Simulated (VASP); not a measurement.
# SiC in VASP: a series of runs

SiC is run at these levels: HSE06; tasks: single point.

Program: VASP 6.6.1. These are calculated values, not measurements. Logs are shortened: lines on timing, memory, paths and dates and some standing lists are left out, and cuts for length are marked.

### Step 1. The cell of the first run

The typed cell holds 54 atoms: a = 9.242 Å, b = 9.242 Å, c = 9.242 Å, α = 60.00°, β = 60.00°, γ = 60.00°.

### Step 2. Single point, HSE06

POSCAR

```
SiC
1.0
    0.0000000000      6.5348887200      6.5348887200
    6.5348887200      0.0000000000      6.5348887200
    6.5348887200      6.5348887200      0.0000000000
Si C
27 27
Direct
   -0.0001239373     -0.0001331050     -0.0001249992
   -0.0001278368     -0.0001317069      0.3332049268
   -0.0001201377     -0.0001292750      0.6665362520
   -0.0001310845      0.3332033889     -0.0001272463
   -0.0001292802      0.3332068026      0.3332094837
   -0.0001209580      0.3332041767      0.6665351989
   -0.0001283111      0.6665431510     -0.0001255258
   -0.0001269436      0.6665411038      0.3332055742
   -0.0001242149      0.6665421925      0.6665305577
    0.3332032185     -0.0001358522     -0.0001256076
    0.3332075215     -0.0001347082      0.3332128856
    0.3332074848     -0.0001292887      0.6665364489
    0.3332039067      0.3332070745     -0.0001247152
    0.3332063251      0.3332055572      0.3332105720
    0.3332056599      0.3332078063      0.6665289609
    0.3332029918      0.6665435546     -0.0001252318
    0.3332057489      0.6665383642      0.3332045574
    0.3332077694      0.6665468846      0.6665310273
    0.6665406560     -0.0001341694     -0.0001206760
    0.6665380539     -0.0001305228      0.3332102104
    0.6665367248     -0.0001275916      0.6665325185
    0.6665384176      0.3332051861     -0.0001220539
    0.6665331579      0.3332070821      0.3332064380
    0.6665404783      0.3332106676      0.6665324696
    0.6665328713      0.6665382219     -0.0001230212
    0.6665351521      0.6665411913      0.3332085528
    0.6665377098      0.6665450457      0.6665339711
    0.0834601698      0.0834534102      0.0834633549
    0.0834642566      0.0834569325      0.4167947843
    0.0834691356      0.0834565841      0.7501273644
    0.0834560327      0.4167969406      0.0834650283
    0.0834645174      0.4167972422      0.4167945010
    0.0834631261      0.4167964011      0.7501201096
    0.0834617619      0.7501291011      0.0834656674
    0.0834649265      0.7501275545      0.4167881822
    0.0834661751      0.7501307977      0.7501225786
    0.4167925440      0.0834521371      0.0834696843
    0.4167962268      0.0834579997      0.4167987990
    0.4167912512      0.0834588304      0.7501226342
    0.4167915771      0.4167989264      0.0834686090
    0.4167926212      0.4167981913      0.4167900238
    0.4167929061      0.4168022524      0.7501187159
    0.4167900149      0.7501240882      0.0834663805
    0.4167949529      0.7501269654      0.4167925810
    0.4167938215      0.7501335096      0.7501248157
    0.7501309280      0.0834550503      0.0834699182
    0.7501256305      0.0834606384      0.4167908149
    0.7501313898      0.0834586015      0.7501244976
    0.7501212368      0.4167944051      0.0834669483
    0.7501238107      0.4167999082      0.4167911242
    0.7501315149      0.4167987793      0.7501247765
    0.7501248008      0.7501238949      0.0834691956
    0.7501273146      0.7501303937      0.4167932800
    0.7501262121      0.7501292323      0.7501241020
```

INCAR.step1

```
ALGO     = Normal         # electronic algorithm
EDIFF    = 1E-5           # SCF threshold, eV
ENCUT    = 520            # plane-wave cutoff, eV
GGA      = PE             # functional
ISIF     = 2              # what is computed and relaxed
ISMEAR   = 0              # smearing method
LASPH    = T              # aspherical terms in the spheres
LREAL    = Auto         
LUSENCCL = F            
LWAVE    = T              # write WAVECAR
NBANDS   = 141            # bands
NELM     = 80             # most SCF steps
PREC     = Accurate       # precision mode
SIGMA    = 0.01           # smearing width, eV
```

INCAR.step2

```
ALGO     = Normal         # electronic algorithm
EDIFF    = 1E-6           # SCF threshold, eV
ENCUT    = 520            # plane-wave cutoff, eV
GGA      = PE             # functional
HFSCREEN = 0.2079         # screening, 1/A
ISIF     = 2              # what is computed and relaxed
ISMEAR   = 0              # smearing method
ISTART   = 1            
LASPH    = T              # aspherical terms in the spheres
LCHARG   = T              # write CHGCAR
LELF     = T              # ELF
LHFCALC  = T              # exact exchange
LREAL    = Auto         
LUSENCCL = F            
LVHAR    = T            
LWAVE    = F              # write WAVECAR
NBANDS   = 141            # bands
NELM     = 80             # most SCF steps
PREC     = Accurate       # precision mode
PRECFOCK = Fast         
SIGMA    = 0.01           # smearing width, eV
```

KPOINTS

```
Automatic mesh
0
Gamma
  1 1 1
  0.25 0.25 0.25
```

Potentials or basis: VASP PAW PBE potentials, release 64 (Si, C).

Launch:

```console
cat potpaw_PBE.64/Si/POTCAR potpaw_PBE.64/C/POTCAR > POTCAR
cp INCAR.step1 INCAR
mpirun -np 1 vasp_std > vasp.out
cp INCAR.step2 INCAR
mpirun -np 1 vasp_std > vasp.out
```

OUTCAR:

```text
EDIFF = 1E-6
   ENCUT = 520
   GGA = PE
   HFSCREEN = 0.2079
   ISIF = 2
   ISMEAR = 0
   ISTART = 1
   LASPH = T
   LHFCALC = T
   LREAL = Auto
   NELM = 80
   PREC = Accurate
   PRECFOCK = Fast

 ion  position               nearest neighbor table
   1  1.000  1.000  1.000-  34 1.88  46 1.88  30 1.88  28 1.89  16 3.08  10 3.08   7 3.08   8 3.08
                             2 3.08   4 3.08  19 3.08   3 3.08  12 3.08  20 3.08  22 3.08   6 3.08
   2  1.000  1.000  0.333-  35 1.88  28 1.88  47 1.88  29 1.89   9 3.08   8 3.08   1 3.08  10 3.08
                            20 3.08  21 3.08  17 3.08   4 3.08   3 3.08  11 3.08  23 3.08   5 3.08
   3  1.000  1.000  0.667-  36 1.88  29 1.88  48 1.88  30 1.89  11 3.08  18 3.08  12 3.08   5 3.08
                             6 3.08   7 3.08   9 3.08   1 3.08   2 3.08  24 3.08  19 3.08  21 3.08
   4  1.000  0.333  1.000-  49 1.88  28 1.88  33 1.88  31 1.89  22 3.08   1 3.08   6 3.08   2 3.08
                            23 3.08  25 3.08  10 3.08  13 3.08   5 3.08  15 3.08   9 3.08   7 3.08
   5  1.000  0.333  0.333-  31 1.88  50 1.88  29 1.88  32 1.89  24 3.08   6 3.08   3 3.08   8 3.08
                            13 3.08  26 3.08  14 3.08   7 3.08  23 3.08  11 3.08   4 3.08   2 3.08
   6  1.000  0.333  0.667-  32 1.88  51 1.88  30 1.88  33 1.89  15 3.08  14 3.08   5 3.08  12 3.08
                             4 3.08   3 3.08   8 3.08   9 3.08  24 3.08   1 3.08  27 3.08  22 3.08
   7  1.000  0.667  1.000-  31 1.88  52 1.88  36 1.88  34 1.89   1 3.08  19 3.08   8 3.08  16 3.08
                             3 3.08  13 3.08  26 3.08   5 3.08  18 3.08  25 3.08   4 3.08   9 3.08
   8  1.000  0.667  0.333-  34 1.88  32 1.88  53 1.88  35 1.89   2 3.08   9 3.08   1 3.08  16 3.08
                             7 3.08  17 3.08  20 3.08  27 3.08   6 3.08   5 3.08  14 3.08  26 3.08
   9  1.000  0.667  0.667-  35 1.88  33 1.88  54 1.88  36 1.89   2 3.08   8 3.08  17 3.08  15 3.08
[... 62 lines left out ...]
  53  0.750  0.750  0.417-  20 1.88  27 1.88   8 1.88  26 1.89
  54  0.750  0.750  0.750-  21 1.88   9 1.88  25 1.88  27 1.89

  LATTYP: Found a face centered cubic cell.
 ALAT       =    13.0697774400

  Lattice vectors:

 A1 = (   0.0000000000,   6.5348887200,   6.5348887200)
 A2 = (   6.5348887200,   0.0000000000,   6.5348887200)
 A3 = (   6.5348887200,   6.5348887200,   0.0000000000)

Analysis of symmetry for initial positions (statically):
=====================================================================
 Subroutine PRICEL returns:
 Original cell was already a primitive cell.

 Routine SETGRP: Setting up the symmetry group for a
 face centered cubic supercell.

 Subroutine GETGRP returns: Found  1 space group operations
 (whereof  1 operations were pure point group operations)
 out of a pool of 48 trial point group operations.

The static configuration has the point symmetry C_1 .

Analysis of symmetry for dynamics (positions and initial velocities):
=====================================================================
 Subroutine PRICEL returns:
 Original cell was already a primitive cell.

 Routine SETGRP: Setting up the symmetry group for a
 face centered cubic supercell.

 Subroutine GETGRP returns: Found  1 space group operations
 (whereof  1 operations were pure point group operations)
 out of a pool of 48 trial point group operations.

The dynamic configuration has the point symmetry C_1 .

 Subroutine INISYM returns: Found  1 space group operations
 (whereof  1 operations are pure point group operations),
 and found     1 'primitive' translations

----------------------------------------------------------------------------------------

                                     Primitive cell

  volume of cell :     558.1418
[... 153 lines left out ...]
  0.000000  0.250000  0.000000      2.000000
   k-points           NKPTS =      4   k-points in BZ     NKDIM =      8   number of bands    NBANDS=    141
   number of dos      NEDOS =    301   number of ions     NIONS =     54
   total plane-waves  NPLWV = 343000
[... 34 lines left out ...]
     AMIX     =   0.40;   BMIX     =  1.00
     AMIX_MAG =   1.60;   BMIX_MAG =  1.00
  volume/ion in A,a.u.               =      10.34        69.75
  Fermi-wavevector in a.u.,A,eV,Ry     =   1.193011  2.254464 19.364845  1.423276
  Thomas-Fermi vector in A             =   2.329036
   LORBIT       =      0    0 simple, 1 ext, 2 COOP (PROOUT), +10 PAW based schemes
   GGA     = PE    functional components
   LHFCALC =     T    Hartree Fock is set to
   PRECFOCK=fast      Normal, Fast or Accurate (Low or Medium for compatibility)
   ENCUT4O =  -1.0   cutoff for four orbital integrals eV
   NKREDX  =     1    reduce k-point grid by
   NKREDY  =     1    reduce k-point grid by
   NKREDZ  =     1    reduce k-point grid by
   AEXX    =    0.2500 exact exchange contribution
   HFSCREEN=    0.2079 screening length (either q_TF or 0.3 A-1)
   HFSCREENC=   0.2079 screening length for correlation (either q_TF or 0.3 A-1)
   ENCUTFOCK=  -1.0 apply spherical cutoff to Coloumb kernel
   IVDW    =     0    specifies the selected vdW correction
   LEPSILON=     F    determine dielectric tensor
   LRPA    =     F    only Hartree local field effects (RPA)
 non-spin polarized calculation
 Gauss-broadening in eV      SIGMA  =   0.01
  energy-cutoff  :      520.00
  volume of cell :      558.14
 maximum number of plane-waves:     14995
 NGX is ok and might be reduce to    70
  NGX = 36; NGY = 36; NGZ = 36

 number of electron     216.0000000 magnetization

 Free energy of the ion-electron system (eV)
  ---------------------------------------------------
  ext. energy  EPLUGINS =         0.00000000
  ---------------------------------------------------
  free energy    TOTEN  =      -464.24694006 eV

  energy without entropy =     -464.24694006  energy(sigma->0) =     -464.24694006

 E-fermi :   7.5746     XC(G=0):  -9.3446

 val. band max:        7.4669863893   @ k =   0.2500   0.0000   0.0000
 cond. band min:      10.9261306085   @ k =   0.0000   0.0000  -0.2500
 fundamental gap:      3.4591442192
 Fermi energy:         7.5746284718

 k-point     1 :       0.2500    0.2500    0.2500
  band No.  band energies     occupation
      1      -9.2955      2.00000
      2      -8.1422      2.00000
      3      -7.4046      2.00000
      4      -7.4046      2.00000
      5      -7.4045      2.00000
      6      -7.0097      2.00000
[... 481 lines left out ...]
    119      12.9940      0.00000
    120      12.9950      0.00000
 [bands above 120 left out]

------------------------ aborting loop because EDIFF is reached ----------------------------------------

  FORCE on cell =-STRESS in cart. coord.  units (eV):
  Direction    XX          YY          ZZ          XY          YZ          ZX
  --------------------------------------------------------------------------------------
  -------------------------------------------------------------------------------------
  Total       -2.7989316     -2.7985239     -2.7985401     -1.8697621     -1.8701538     -1.8698808
  in kB       -8.0344894     -8.0333191     -8.0333656     -5.3672563     -5.3683810     -5.3675973
  external PRESSURE =      -8.0337247 kB  Pullay stress =       0.0000000 kB

 VOLUME and BASIS-vectors are now :
 -----------------------------------------------------------------------------
  energy-cutoff  :      520.00
  volume of cell :      558.14
      direct lattice vectors                 reciprocal lattice vectors
     0.000000000  6.534888720  6.534888720    -0.076512397  0.076512397  0.076512397
     6.534888720  0.000000000  6.534888720     0.076512397 -0.076512397  0.076512397
     6.534888720  6.534888720  0.000000000     0.076512397  0.076512397 -0.076512397

 POSITION                                       TOTAL-FORCE (eV/Angst)
 -----------------------------------------------------------------------------------
     13.06809     13.06815     13.06810         0.068201      0.066789      0.068073
      8.71149      8.71151     13.06808         0.067611      0.066797      0.067953
     10.88978     10.88984     13.06815         0.067482      0.066115      0.066872
      8.71150     13.06809      8.71148         0.066941      0.067568      0.067680
      4.35496      8.71153      8.71151         0.065614      0.066546      0.066785
      6.53319     10.88983      8.71155         0.066924      0.066014      0.065638
[... 46 lines left out ...]
      7.62572      7.62570      9.80402        -0.064209     -0.063704     -0.064994
      9.80399      9.80397      9.80400        -0.066781     -0.065390     -0.067789
 -----------------------------------------------------------------------------------
    total drift:                                0.009065      0.010655      0.007550

  FREE ENERGIE OF THE ION-ELECTRON SYSTEM (eV)
  ---------------------------------------------------
  free  energy   TOTEN  =      -464.2469400650 eV

  energy  without entropy=     -464.2469400650  energy(sigma->0) =     -464.24694006
```

Wall time 41 min (1 × NVIDIA H100 80GB with 1 thread of AMD EPYC 7R13 (Zen 3), shared host); peak memory 1.6 GiB.

What came out:

| Quantity | Value |
| --- | --- |
| Free energy | -464.2469 eV |
| Pressure | -0.8 GPa |
| Largest force | 0.121 eV/Å |
| Band gap on the k mesh | 3.46 eV |

Forces in eV/Å, atoms in the order of the input:
```
Si   0.068  0.067  0.068
Si   0.068  0.067  0.068
Si   0.067  0.066  0.067
Si   0.067  0.068  0.068
Si   0.066  0.067  0.067
Si   0.067  0.066  0.066
Si   0.066  0.067  0.067
Si   0.066  0.066  0.066
Si   0.066  0.068  0.067
Si   0.068  0.067  0.069
Si   0.067  0.065  0.068
Si   0.067  0.066  0.066
Si   0.066  0.067  0.066
Si   0.066  0.066  0.067
Si   0.067  0.068  0.067
Si   0.065  0.066  0.066
Si   0.067  0.067  0.066
Si   0.064  0.068  0.066
Si   0.068  0.066  0.067
Si   0.066  0.066  0.067
Si   0.069  0.066  0.068
Si   0.065  0.065  0.066
Si   0.067  0.067  0.067
Si   0.067  0.065  0.066
Si   0.067  0.068  0.066
Si   0.066  0.067  0.064
Si   0.066  0.067  0.065
C   -0.068 -0.069 -0.067
C   -0.067 -0.068 -0.070
C   -0.067 -0.068 -0.068
C   -0.068 -0.070 -0.067
C   -0.065 -0.068 -0.069
C   -0.061 -0.067 -0.066
C   -0.068 -0.068 -0.068
C   -0.061 -0.065 -0.068
C   -0.064 -0.068 -0.069
C   -0.070 -0.068 -0.067
C   -0.068 -0.065 -0.068
C   -0.066 -0.061 -0.065
C   -0.069 -0.068 -0.065
C   -0.070 -0.069 -0.070
C   -0.068 -0.066 -0.069
C   -0.068 -0.065 -0.061
C   -0.067 -0.069 -0.068
C   -0.065 -0.063 -0.065
C   -0.068 -0.069 -0.067
C   -0.065 -0.061 -0.067
C   -0.067 -0.064 -0.068
C   -0.066 -0.067 -0.061
C   -0.069 -0.067 -0.068
C   -0.064 -0.065 -0.065
C   -0.068 -0.068 -0.063
C   -0.064 -0.064 -0.065
C   -0.067 -0.065 -0.068
```

Caveat: the PAW data sets were made with another functional, which shifts forces and pressure a little; a shifted mesh leaves out Γ, where band edges can lie.

### Step 3. Single point, HSE06

POSCAR

```
SiC
1.0
    0.0000000000      6.5348887200      6.5348887200
    6.5348887200      0.0000000000      6.5348887200
    6.5348887200      6.5348887200      0.0000000000
Si C
27 27
Direct
    0.0000000000      0.0000000000      0.0000000000
    0.0000000000      0.0000000000      0.3333333333
    0.0000000000      0.0000000000      0.6666666667
    0.0000000000      0.3333333333      0.0000000000
    0.0000000000      0.3333333333      0.3333333333
    0.0000000000      0.3333333333      0.6666666667
    0.0000000000      0.6666666667      0.0000000000
    0.0000000000      0.6666666667      0.3333333333
    0.0000000000      0.6666666667      0.6666666667
    0.3333333333      0.0000000000      0.0000000000
    0.3333333333      0.0000000000      0.3333333333
    0.3333333333      0.0000000000      0.6666666667
    0.3333333333      0.3333333333      0.0000000000
    0.3333333333      0.3333333333      0.3333333333
    0.3333333333      0.3333333333      0.6666666667
    0.3333333333      0.6666666667      0.0000000000
    0.3333333333      0.6666666667      0.3333333333
    0.3333333333      0.6666666667      0.6666666667
    0.6666666667      0.0000000000      0.0000000000
    0.6666666667      0.0000000000      0.3333333333
    0.6666666667      0.0000000000      0.6666666667
    0.6666666667      0.3333333333      0.0000000000
    0.6666666667      0.3333333333      0.3333333333
    0.6666666667      0.3333333333      0.6666666667
    0.6666666667      0.6666666667      0.0000000000
    0.6666666667      0.6666666667      0.3333333333
    0.6666666667      0.6666666667      0.6666666667
    0.0833333333      0.0833333333      0.0833333333
    0.0833333333      0.0833333333      0.4166666667
    0.0833333333      0.0833333333      0.7500000000
    0.0833333333      0.4166666667      0.0833333333
    0.0833333333      0.4166666667      0.4166666667
    0.0833333333      0.4166666667      0.7500000000
    0.0833333333      0.7500000000      0.0833333333
    0.0833333333      0.7500000000      0.4166666667
    0.0833333333      0.7500000000      0.7500000000
    0.4166666667      0.0833333333      0.0833333333
    0.4166666667      0.0833333333      0.4166666667
    0.4166666667      0.0833333333      0.7500000000
    0.4166666667      0.4166666667      0.0833333333
    0.4166666667      0.4166666667      0.4166666667
    0.4166666667      0.4166666667      0.7500000000
    0.4166666667      0.7500000000      0.0833333333
    0.4166666667      0.7500000000      0.4166666667
    0.4166666667      0.7500000000      0.7500000000
    0.7500000000      0.0833333333      0.0833333333
    0.7500000000      0.0833333333      0.4166666667
    0.7500000000      0.0833333333      0.7500000000
    0.7500000000      0.4166666667      0.0833333333
    0.7500000000      0.4166666667      0.4166666667
    0.7500000000      0.4166666667      0.7500000000
    0.7500000000      0.7500000000      0.0833333333
    0.7500000000      0.7500000000      0.4166666667
    0.7500000000      0.7500000000      0.7500000000
```

INCAR.step1

```
PREC = Accurate ; ENCUT = 520
EDIFF = 1E-5 ; ISMEAR = 0
SIGMA = 0.01 ; LREAL = Auto
LASPH = True ; NELM = 100
ALGO = Normal ; ISIF = 2
LWAVE = True ; LCHARG = False
NBANDS = 141 ; GGA = PE
LUSENCCL = False
```

INCAR.step2

```
PREC = Accurate ; ENCUT = 520
EDIFF = 1E-7 ; ISMEAR = 0
SIGMA = 0.01 ; LREAL = Auto
LASPH = True ; NELM = 100
ALGO = Normal ; ISIF = 2
LWAVE = False ; LCHARG = False
GGA = PE ; LHFCALC = True
HFSCREEN = 0.2079 ; PRECFOCK = Fast
NBANDS = 141 ; ISTART = 1
LUSENCCL = False
```

KPOINTS is that of step 2.

Potentials or basis: VASP PAW PBE potentials, release 64 (Si, C).

Launch:

```console
cat potpaw_PBE.64/Si/POTCAR potpaw_PBE.64/C/POTCAR > POTCAR
cp INCAR.step1 INCAR
mpirun -np 1 vasp_std > vasp.out
cp INCAR.step2 INCAR
mpirun -np 1 vasp_std > vasp.out
```

Wall time 21 min (1 × NVIDIA H100 80GB with 1 thread of AMD EPYC 7R13 (Zen 3), shared host); peak memory 1.5 GiB.

The run converged. Its results:

* Free energy: -464.2559 eV
* Pressure: -0.8 GPa
* Band gap on the k mesh: 3.49 eV

Levels at points of the mesh, in eV from the valence-band top:
| k point | band 106 | band 107 | band 108 | band 109 | band 110 | band 111 |
| --- | --- | --- | --- | --- | --- | --- |
| (0.25, 0.25, 0.25) | -0.56 | 0.00 | 0.00 | 3.49 | 3.49 | 3.49 |

Caveat: the k points lie up to 0.83 Å⁻¹ apart; the PAW data sets were made with another functional, which shifts forces and pressure a little; a shifted mesh leaves out Γ, where band edges can lie.
